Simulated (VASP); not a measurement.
Output of a VASP run:

OUTCAR:
```
 ion  position               nearest neighbor table
   1  0.667  0.333  0.750-   4 2.50   5 2.50   4 2.50   5 2.50   4 2.50   5 2.50
   2  0.333  0.667  0.250-   3 2.50   6 2.50   3 2.50   6 2.50   3 2.50   6 2.50
   3  0.667  0.333  0.379-   2 2.50   2 2.50   2 2.50
   4  0.333  0.667  0.879-   1 2.50   1 2.50   1 2.50
   5  0.333  0.667  0.621-   1 2.50   1 2.50   1 2.50
   6  0.667  0.333  0.121-   2 2.50   2 2.50   2 2.50
  LATTYP: Found a hexagonal cell.
 ALAT       =     3.2498469270
 C/A-ratio  =     3.9277148347
 Subroutine PRICEL returns:
 Original cell was already a primitive cell.
 Subroutine GETGRP returns: Found 24 space group operations
The static configuration has the point symmetry D_3d.
 The point group associated with its full space group is D_6h.
The dynamic configuration has the point symmetry D_3d.
 Subroutine INISYM returns: Found 24 space group operations
 Subroutine IBZKPT returns following result:
 Found     28 irreducible k-points:

 Following reciprocal coordinates:
            Coordinates               Weight
  0.000000  0.000000  0.000000      1.000000
  0.100000  0.000000  0.000000      6.000000
  0.200000  0.000000  0.000000      6.000000
  0.300000  0.000000  0.000000      6.000000
  0.400000  0.000000  0.000000      6.000000
  0.500000  0.000000  0.000000      3.000000
  0.100000  0.100000  0.000000      6.000000
  0.200000  0.100000  0.000000     12.000000
  0.300000  0.100000  0.000000     12.000000
  0.400000  0.100000  0.000000     12.000000
  0.200000  0.200000  0.000000      6.000000
  0.300000  0.200000  0.000000     12.000000
  0.400000  0.200000  0.000000      6.000000
  0.300000  0.300000  0.000000      6.000000
  0.000000  0.000000  0.333333      2.000000
  0.100000  0.000000  0.333333     12.000000
  0.200000  0.000000  0.333333     12.000000
  0.300000  0.000000  0.333333     12.000000
  0.400000  0.000000  0.333333     12.000000
  0.500000  0.000000  0.333333      6.000000
  0.100000  0.100000  0.333333     12.000000
  0.200000  0.100000  0.333333     24.000000
  0.300000  0.100000  0.333333     24.000000
  0.400000  0.100000  0.333333     24.000000
  0.200000  0.200000  0.333333     12.000000
  0.300000  0.200000  0.333333     24.000000
  0.400000  0.200000  0.333333     12.000000
  0.300000  0.300000  0.333333     12.000000
   k-points           NKPTS =     28   k-points in BZ     NKDIM =     28   number of bands    NBANDS=     31
   number of dos      NEDOS =    301   number of ions     NIONS =      6
   total plane-waves  NPLWV =  16384
   dimension x,y,z NGX =    16 NGY =   16 NGZ =   64
   dimension x,y,z NGXF=    32 NGYF=   32 NGZF=  128
   ions per type =               2   4
   PREC   = normal    normal or accurate (medium, high low for compatibility)
   ISTART =      0    job   : 0-new  1-cont  2-samecut
   ICHARG =      2    charge: 1-file 2-atom 10-const
   ISPIN  =      1    spin polarized calculation?
   LNONCOLLINEAR =      F non collinear calculations
   LSORBIT =      F    spin-orbit coupling
   INIWAV =      1    electr: 0-lowe 1-rand  2-diag
   ENCUT  =  400.0 eV  29.40 Ry    5.42 a.u.   5.30  5.30 20.82*2*pi/ulx,y,z
   NELM   =    100;   NELMIN=  4; NELMDL= -5     # of ELM steps
   EDIFF  = 0.1E-04   stopping-criterion for ELM
   LREAL  =      F    real-space projection
   NLSPLINE    = F    spline interpolate recip. space projectors
   LMAXMIX     =    4 max onsite mixed and CHGCAR
   VOSKOWN=      0    Vosko Wilk Nusair interpolation
   EDIFFG = -.3E-01   stopping-criterion for IOM
   NSW    =     20    number of steps for IOM
   NBLOCK =      1;   KBLOCK =     20    inner block; outer block
   IBRION =      2    ionic relax: 0-MD 1-quasi-New 2-CG
   NFREE  =      1    steps in history (QN), initial steepest desc. (CG)
   ISIF   =      2    stress and relaxation
   ISYM   =      2    0-nonsym 1-usesym 2-fastsym
   TEIN   =    0.0    initial temperature
   TEBEG  =    0.0;   TEEND  =   0.0 temperature during run
   SMASS  =  -3.00    Nose mass-parameter (am)
...
```

OSZICAR:
```
       N       E                     dE             d eps       ncg     rms          rms(c)
DAV:   1     0.398504822606E+03    0.39850E+03   -0.25502E+04  2000   0.128E+03
DAV:   2    -0.237326270706E+02   -0.42224E+03   -0.41169E+03  2136   0.364E+02
DAV:   3    -0.467769604036E+02   -0.23044E+02   -0.22890E+02  2179   0.726E+01
DAV:   4    -0.472418636011E+02   -0.46490E+00   -0.46331E+00  2112   0.101E+01
DAV:   5    -0.472526199561E+02   -0.10756E-01   -0.10751E-01  2207   0.132E+00    0.282E+01
RMM:   6    -0.457324396709E+02    0.15202E+01   -0.11946E+01  1816   0.167E+01    0.727E+00
RMM:   7    -0.453104159196E+02    0.42202E+00   -0.19415E+00  1736   0.668E+00    0.594E+00
RMM:   8    -0.452549049506E+02    0.55511E-01   -0.68676E-01  1741   0.406E+00    0.766E-01
RMM:   9    -0.452623218314E+02   -0.74169E-02   -0.18252E-01  1893   0.141E+00    0.547E-01
RMM:  10    -0.452581876031E+02    0.41342E-02   -0.34688E-02  1805   0.696E-01    0.130E-01
RMM:  11    -0.452582765247E+02   -0.88922E-04   -0.73364E-03  1842   0.308E-01    0.651E-02
RMM:  12    -0.452584765184E+02   -0.19999E-03   -0.21940E-03  1856   0.127E-01    0.409E-02
RMM:  13    -0.452584894518E+02   -0.12933E-04   -0.26851E-04  1641   0.551E-02    0.107E-02
RMM:  14    -0.452584905053E+02   -0.10535E-05   -0.68750E-05  1341   0.257E-02
   1 F= -.45258491E+02 E0= -.45258491E+02  d E =-.452585E+02
       N       E                     dE             d eps       ncg     rms          rms(c)
DAV:   1    -0.452640835956E+02   -0.55941E-02   -0.59845E-01  2009   0.295E+00    0.554E-01
RMM:   2    -0.452658936355E+02   -0.18100E-02   -0.24751E-02  1740   0.650E-01    0.336E-01
RMM:   3    -0.452661279893E+02   -0.23435E-03   -0.26728E-03  1674   0.239E-01    0.155E-01
RMM:   4    -0.452661510460E+02   -0.23057E-04   -0.43611E-04  1610   0.932E-02    0.447E-02
RMM:   5    -0.452661503448E+02    0.70119E-06   -0.10463E-04  1554   0.512E-02    0.164E-02
RMM:   6    -0.452661508054E+02   -0.46059E-06   -0.15999E-05  1054   0.172E-02
   2 F= -.45266151E+02 E0= -.45266151E+02  d E =-.766030E-02
       N       E                     dE             d eps       ncg     rms          rms(c)
DAV:   1    -0.452662479582E+02   -0.97613E-04   -0.13599E-02  2128   0.444E-01    0.837E-02
RMM:   2    -0.452662872337E+02   -0.39276E-04   -0.55890E-04  1506   0.978E-02    0.497E-02
RMM:   3    -0.452662927668E+02   -0.55331E-05   -0.62686E-05  1328   0.367E-02    0.235E-02
RMM:   4    -0.452662932464E+02   -0.47955E-06   -0.94351E-06   911   0.142E-02
   3 F= -.45266293E+02 E0= -.45266293E+02  d E =-.780274E-02
```

File OUTCAR:
```
------------------------ aborting loop because EDIFF is reached ----------------------------------------
  FORCE on cell =-STRESS in cart. coord.  units (eV):
  Direction    XX          YY          ZZ          XY          YZ          ZX
  --------------------------------------------------------------------------------------
  Total       -0.0559426     -0.0559426     -0.1956065     -0.0000000      0.0000000      0.0000000
  in kB       -0.7677039     -0.7677041     -2.6843209     -0.0000000      0.0000000      0.0000000
  external PRESSURE =      -1.4065763 kB  Pullay stress =       0.0000000 kB
  volume of cell :      116.75
      direct lattice vectors                 reciprocal lattice vectors
     3.249846927  0.000000000  0.000000000     0.307706800  0.177654578  0.000000000
    -1.624923463  2.814450403  0.000000000     0.000000000  0.355309157  0.000000000
     0.000000000  0.000000000 12.764471986     0.000000000  0.000000000  0.078342449
  FREE ENERGIE OF THE ION-ELECTRON SYSTEM (eV)
  ---------------------------------------------------
  free  energy   TOTEN  =       -45.2662932464 eV

  energy  without entropy=      -45.2662932464  energy(sigma->0) =      -45.26629325

 reached required accuracy - stopping structural energy minimisation
```
(Selected blocks of OUTCAR.)

**POSCAR**
```
MoSe2
1
    3.2498469270    -0.0000000000     0.0000000000
   -1.6249234634     2.8144504033     0.0000000000
    0.0000000000     0.0000000000    12.7644719858
Mo Se
2 4
Direct
  0.6666670000   0.3333330000   0.7500000000
  0.3333330000   0.6666670000   0.2500000000
  0.6666670000   0.3333330000   0.3790000000
  0.3333330000   0.6666670000   0.8790000000
  0.3333330000   0.6666670000   0.6210000000
  0.6666670000   0.3333330000   0.1210000000
```

Reconstruct the remaining input files.

One answer among several that fit: the input of the run itself, LDA (Ceperley-Alder, Perdew-Zunger), plane waves, VASP's LDA PAW potentials (set 64).

### INCAR
```
SYSTEM = MoSe2
PREC = Normal; ENCUT = 400; LREAL = .FALSE.
LASPH = .TRUE.
EDIFF = 1E-5; NELM = 100; NELMIN = 4
ALGO = Fast; LMAXMIX = 4
ISMEAR = 0; SIGMA = 0.05
IBRION = 2; NSW = 20; ISIF = 2
EDIFFG = -0.03
LWAVE = .FALSE.; LCHARG = .FALSE.
```

KPOINTS:
```
Automatic mesh
0
Gamma
10 10 3
```

POTCAR, in this order: Mo_sv Se (LDA.64 set). Program: vasp_std.

The compound is MoSe2 in the 2H layered structure. This run relaxes the ions in a fixed cell. Symmetry was kept, so distortions that lower it aren't found.
